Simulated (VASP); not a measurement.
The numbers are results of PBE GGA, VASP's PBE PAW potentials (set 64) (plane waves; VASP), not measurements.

VASP input:

### POSCAR
```
Mg(100) slab
1
    5.1134605730     0.0000000000     0.0000000000
    0.0000000000     3.2102946849     0.0000000000
    0.0000000000     0.0000000000    31.6825582601
Mg
12
Direct
  0.2500000000   0.5000000000   0.2952460000
  0.7500000000   0.0000000000   0.2659960000
  0.2500000000   0.0000000000   0.3829980000
  0.7500000000   0.5000000000   0.3537470000
  0.2500000000   0.5000000000   0.4707490000
  0.7500000000   0.0000000000   0.4414990000
  0.2500000000   0.0000000000   0.5585010000
  0.7500000000   0.5000000000   0.5292510000
  0.2500000000   0.5000000000   0.6462530000
  0.7500000000   0.0000000000   0.6170020000
  0.2500000000   0.0000000000   0.7340040000
  0.7500000000   0.5000000000   0.7047540000
```

**INCAR**
```
ALGO  =  Normal
DIPOL  =  0.5 0.5 0.5
EDIFF  =  1E-5
EDIFFG  =  -0.03
ENCUT  =  400
GGA  =  PE
IBRION  =  2
IDIPOL  =  3
ISIF  =  2
ISMEAR  =  1
LASPH  =  .True.
LCHARG  =  .False.
LDIPOL  =  .True.
LREAL  =  .False.
LWAVE  =  .True.
NELM  =  100
NELMIN  =  4
NSW  =  50
PREC  =  Normal
SIGMA  =  0.1
SYSTEM  =  Mg(100) slab
```

KPOINTS:
```
Automatic mesh
0
gamma
6 9 1
```

POTCAR, in this order: Mg (PBE.64 set). Program: vasp_std.

The resulting files:

**OSZICAR**
```
       N       E                     dE             d eps       ncg     rms          rms(c)
DAV:   1     0.434986831540E+02    0.43499E+02   -0.55789E+03   760   0.686E+02
DAV:   2    -0.144460155157E+02   -0.57945E+02   -0.56383E+02  1051   0.983E+01
DAV:   3    -0.171028738133E+02   -0.26569E+01   -0.25804E+01  1028   0.207E+01
DAV:   4    -0.171747726072E+02   -0.71899E-01   -0.71198E-01  1154   0.401E+00
DAV:   5    -0.171776343243E+02   -0.28617E-02   -0.28605E-02  1212   0.758E-01    0.269E+00
DAV:   6    -0.173133122333E+02   -0.13568E+00   -0.80594E+00   995   0.738E+00    0.215E+00
DAV:   7    -0.167649851993E+02    0.54833E+00   -0.46917E+00   961   0.670E+00    0.138E+00
DAV:   8    -0.166979117931E+02    0.67073E-01   -0.34163E-01   901   0.197E+00    0.410E-01
DAV:   9    -0.166929117301E+02    0.50001E-02   -0.31142E-02  1004   0.898E-01    0.120E-01
DAV:  10    -0.166927424383E+02    0.16929E-03   -0.48754E-03   943   0.292E-01    0.443E-02
DAV:  11    -0.166926006498E+02    0.14179E-03   -0.66949E-04   909   0.107E-01    0.296E-02
DAV:  12    -0.166925791507E+02    0.21499E-04   -0.23337E-04   919   0.545E-02    0.137E-02
DAV:  13    -0.166926553248E+02   -0.76174E-04   -0.14847E-04   888   0.373E-02    0.839E-03
DAV:  14    -0.166927361023E+02   -0.80778E-04   -0.21205E-05   750   0.178E-02    0.446E-03
DAV:  15    -0.166928117193E+02   -0.75617E-04   -0.13654E-05   659   0.129E-02    0.201E-03
DAV:  16    -0.166928488795E+02   -0.37160E-04   -0.54363E-06   594   0.802E-03    0.913E-04
DAV:  17    -0.166928620707E+02   -0.13191E-04   -0.31231E-06   586   0.492E-03    0.541E-04
DAV:  18    -0.166928653121E+02   -0.32413E-05   -0.87758E-07   556   0.355E-03
   1 F= -.16692865E+02 E0= -.16692212E+02  d E =-.166929E+02
       N       E                     dE             d eps       ncg     rms          rms(c)
DAV:   1    -0.166954189064E+02   -0.25568E-02   -0.47444E-03   772   0.394E-01    0.123E-02
DAV:   2    -0.166954282612E+02   -0.93548E-05   -0.14478E-04  1063   0.634E-02    0.755E-03
DAV:   3    -0.166954313213E+02   -0.30602E-05   -0.46244E-05   755   0.259E-02    0.580E-03
DAV:   4    -0.166954297135E+02    0.16078E-05   -0.19606E-05   709   0.185E-02
   2 F= -.16695430E+02 E0= -.16694833E+02  d E =-.256440E-02
       N       E                     dE             d eps       ncg     rms          rms(c)
DAV:   1    -0.167016388897E+02   -0.62076E-02   -0.42657E-02   760   0.118E+00    0.371E-02
DAV:   2    -0.167017264346E+02   -0.87545E-04   -0.13189E-03  1063   0.191E-01    0.229E-02
DAV:   3    -0.167017491894E+02   -0.22755E-04   -0.42338E-04   925   0.780E-02    0.176E-02
DAV:   4    -0.167017300068E+02    0.19183E-04   -0.17350E-04   943   0.527E-02    0.565E-03
DAV:   5    -0.167017340884E+02   -0.40816E-05   -0.18934E-05   585   0.264E-02
   3 F= -.16701734E+02 E0= -.16701304E+02  d E =-.886878E-02
       N       E                     dE             d eps       ncg     rms          rms(c)
DAV:   1    -0.167079493398E+02   -0.62193E-02   -0.17031E-01   760   0.236E+00    0.740E-02
DAV:   2    -0.167083097039E+02   -0.36036E-03   -0.54465E-03  1082   0.386E-01    0.460E-02
DAV:   3    -0.167083829056E+02   -0.73202E-04   -0.17378E-03   913   0.158E-01    0.353E-02
DAV:   4    -0.167083130753E+02    0.69830E-04   -0.65536E-04   949   0.104E-01    0.113E-02
DAV:   5    -0.167083276236E+02   -0.14548E-04   -0.83357E-05   969   0.525E-02    0.455E-03
DAV:   6    -0.167083286268E+02   -0.10032E-05   -0.70004E-06   449   0.133E-02
   4 F= -.16708329E+02 E0= -.16708209E+02  d E =-.154633E-01
       N       E                     dE             d eps       ncg     rms          rms(c)
DAV:   1    -0.167087537570E+02   -0.42613E-03   -0.19862E-02   760   0.805E-01    0.252E-02
DAV:   2    -0.167087972416E+02   -0.43485E-04   -0.65118E-04  1085   0.134E-01    0.158E-02
DAV:   3    -0.167088057443E+02   -0.85027E-05   -0.20421E-04   911   0.548E-02    0.121E-02
DAV:   4    -0.167087985973E+02    0.71469E-05   -0.74375E-05   813   0.357E-02
   5 F= -.16708799E+02 E0= -.16708777E+02  d E =-.159333E-01
       N       E                     dE             d eps       ncg     rms          rms(c)
DAV:   1    -0.167104325102E+02   -0.16268E-02   -0.15113E-02   809   0.675E-01    0.246E-02
DAV:   2    -0.167104521320E+02   -0.19622E-04   -0.76901E-04   982   0.137E-01    0.143E-02
DAV:   3    -0.167104478217E+02    0.43103E-05   -0.28518E-04   916   0.662E-02    0.111E-02
DAV:   4    -0.167104414821E+02    0.63396E-05   -0.75894E-05   931   0.384E-02
   6 F= -.16710441E+02 E0= -.16710390E+02  d E =-.164288E-02
       N       E                     dE             d eps       ncg     rms          rms(c)
DAV:   1    -0.167117094807E+02   -0.12617E-02   -0.59485E-02   815   0.134E+00    0.484E-02
DAV:   2    -0.167118030858E+02   -0.93605E-04   -0.30725E-03  1033   0.273E-01    0.285E-02
DAV:   3    -0.167117814579E+02    0.21628E-04   -0.10974E-03   919   0.128E-01    0.219E-02
DAV:   4    -0.167117590440E+02    0.22414E-04   -0.27323E-04   952   0.723E-02    0.834E-03
DAV:   5    -0.167117671581E+02   -0.81141E-05   -0.45110E-05   831   0.380E-02
   7 F= -.16711767E+02 E0= -.16711679E+02  d E =-.296856E-02
```

File OUTCAR:
```
------------------------ aborting loop because EDIFF is reached ----------------------------------------
  FORCE on cell =-STRESS in cart. coord.  units (eV):
  Direction    XX          YY          ZZ          XY          YZ          ZX
  --------------------------------------------------------------------------------------
  Total       -0.4965133     -1.2270437     -0.5018976      0.0000000      0.0000000      0.0000000
  in kB       -1.5295420     -3.7799891     -1.5461287      0.0000000      0.0000000      0.0000000
  external PRESSURE =      -2.2852199 kB  Pullay stress =       0.0000000 kB
  volume of cell :      520.09
      direct lattice vectors                 reciprocal lattice vectors
     5.113460573  0.000000000  0.000000000     0.195562278  0.000000000  0.000000000
     0.000000000  3.210294685  0.000000000     0.000000000  0.311497884  0.000000000
     0.000000000  0.000000000 31.682558260     0.000000000  0.000000000  0.031563108
 POSITION                                       TOTAL-FORCE (eV/Angst)
 -----------------------------------------------------------------------------------
      1.27837      1.60515      9.28543         0.000000     -0.000000      0.009757
      3.83510      0.00000      8.47452         0.000000     -0.000000      0.020026
      1.27837      0.00000     12.09114         0.000000     -0.000000      0.004926
      3.83510      1.60515     11.26492         0.000000     -0.000000      0.012468
      1.27837      1.60515     14.88513         0.000000     -0.000000     -0.010888
      3.83510      0.00000     14.02640         0.000000      0.000000     -0.017495
      1.27837      0.00000     17.65616         0.000000     -0.000000      0.017495
      3.83510      1.60515     16.79743         0.000000     -0.000000      0.010888
      1.27837      1.60515     20.41764         0.000000     -0.000000     -0.012468
      3.83510      0.00000     19.59142         0.000000     -0.000000     -0.004926
      1.27837      0.00000     23.20804         0.000000     -0.000000     -0.020026
      3.83510      1.60515     22.39713         0.000000     -0.000000     -0.009757
 -----------------------------------------------------------------------------------
    total drift:                               -0.000000      0.000000     -0.000000
  FREE ENERGIE OF THE ION-ELECTRON SYSTEM (eV)
  ---------------------------------------------------
  free  energy   TOTEN  =       -16.7117671581 eV

  energy  without entropy=      -16.7115024368  energy(sigma->0) =      -16.71167892

 reached required accuracy - stopping structural energy minimisation
```
(Selected blocks of OUTCAR.)

**CONTCAR**
```
Mg(100) slab
   1.00000000000000
     5.1134605730000002    0.0000000000000000    0.0000000000000000
     0.0000000000000000    3.2102946849000000    0.0000000000000000
     0.0000000000000000    0.0000000000000000   31.6825582600999986
  Mg
    12
Direct
     0.2500000000000000    0.5000000000000000    0.2930770691856910
     0.7500000000000000    0.0000000000000000    0.2674822121543810
     0.2500000000000000    0.0000000000000000    0.3816339447006246
     0.7500000000000000    0.5000000000000000    0.3555558714000642
     0.2500000000000000    0.5000000000000000    0.4698209216745547
     0.7500000000000000    0.0000000000000000    0.4427168763018020
     0.2500000000000000    0.0000000000000000    0.5572831236981979
     0.7500000000000000    0.5000000000000000    0.5301790783254454
     0.2500000000000000    0.5000000000000000    0.6444441285999358
     0.7500000000000000    0.0000000000000000    0.6183660552993756
     0.2500000000000000    0.0000000000000000    0.7325177878456191
     0.7500000000000000    0.5000000000000000    0.7069229308143090
```

The cell is a thin slab with vacuum, built from Mg (hcp): (100) face.
